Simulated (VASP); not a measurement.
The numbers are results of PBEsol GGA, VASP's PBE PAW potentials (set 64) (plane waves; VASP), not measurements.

VASP input:

**INCAR**
```
SYSTEM = PtTe2
PREC = Accurate
ENCUT = 500
EDIFF = 1E-6
NELM = 100
ALGO = Normal
LREAL = .FALSE.
LASPH = .TRUE.
ISMEAR = 1
SIGMA = 0.1
GGA = PS
LMAXMIX = 6
LWAVE = .FALSE.
LCHARG = .FALSE.
IBRION = 2
ISIF = 3
NSW = 40
EDIFFG = -0.02
PSTRESS = 50
```

File KPOINTS:
```
Automatic mesh
0
Gamma
9 9 6
0 0 0
```

File POSCAR:
```
PtTe2
1
    2.0217155839    -3.5017137289     0.0000000000
    2.0217155839     3.5017137289     0.0000000000
    0.0000000000     0.0000000000     5.1223671282
Te Pt
2 1
Direct
  0.3333330000   0.6666670000   0.2625638094
  0.6666670000   0.3333330000   0.7374361906
  0.0000000000   0.0000000000   0.0000000000
```

POTCAR, in this order: Te Pt (PBE.64 set). Program: vasp_std.

Energy and stress use the plane-wave basis of the starting cell. Unless said otherwise, spin-orbit coupling is left out, though it shifts the bands of the heavy elements here.

Predict the energy per atom (σ→0), volume per atom, band gap (on the k-mesh).

| Property | Result |
|---|---|
| energy per atom (σ→0) | -489.2 kJ/mol-atom |
| band gap (on the k-mesh) | none (metal, semimetal or under 0.01 eV) |
| volume per atom | 22.84 Å^3/atom |

File OSZICAR:
```
...
   9 F= -.13071439E+02 E0= -.13071618E+02  d E =-.145954E-03
       N       E                     dE             d eps       ncg     rms          rms(c)
DAV:   1    -0.152100657774E+02    0.33187E-03   -0.22266E-02  1881   0.109E+00    0.109E-01
DAV:   2    -0.152097291653E+02    0.33661E-03   -0.13166E-03  2105   0.327E-01    0.823E-02
DAV:   3    -0.152096648703E+02    0.64295E-04   -0.17150E-04  2070   0.125E-01    0.299E-02
DAV:   4    -0.152096425827E+02    0.22288E-04   -0.68750E-05  2217   0.574E-02    0.195E-02
DAV:   5    -0.152096423456E+02    0.23712E-06   -0.50257E-06  2063   0.177E-02
  10 F= -.13071582E+02 E0= -.13071732E+02  d E =-.143896E-03
```

The compound is PtTe2 in the 1T layered structure. This run relaxes it under an external pressure of 5 GPa. F and E0 in OSZICAR therefore include the pressure-volume term (they are enthalpies per cell), while the energy per atom in the table leaves it out. Symmetry was kept, so distortions that lower it aren't found.
